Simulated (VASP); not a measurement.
Given:

```xyz
6
Lattice="0.0000 3.2308 3.2308 3.2308 0.0000 3.2308 3.2308 3.2308 0.0000" Properties=species:S:1:pos:R:3 pbc="T T T"
Co     1.6154     1.6154     1.6154
Co     0.0000     0.0000     0.0000
Co     2.4231     2.4231     4.0385
Co     2.4231     4.0385     2.4231
Co     4.0385     4.0385     4.0385
Co     4.0385     2.4231     2.4231
```

Computed with r2SCAN meta-GGA, VASP's PBE PAW potentials (set 64) (plane waves; VASP 6.6.1). Run with 400 eV cut-off, 9×9×9 Γ-centred mesh, tetrahedra with Blöchl corrections, potentials Co.

The run has a spin-polarised start.

Question: Estimate the cell moment, energy per atom (σ→0), band gap (over mesh and band path) with the smallest direct gap where there is one.

Answer: 
```yaml
band gap (over mesh and band path): none (metal, semimetal or under 0.01 eV)
cell_moment: 11.04 μB
energy per atom (σ→0): -13.053 eV/atom
```

Question: Give the moment on each site (PAW-sphere projection).

Answer: 
```tsv
site	moment (μB)
Co1	1.96
Co2	1.96
Co3	1.88
Co4	1.88
Co5	1.88
Co6	1.88
```

The absolute energy has meaning only against runs of the same code, potentials and settings.

The structure comes from a computed database's Co entry (Fd-3m); how it stands against other phases isn't given here. It was relaxed first.
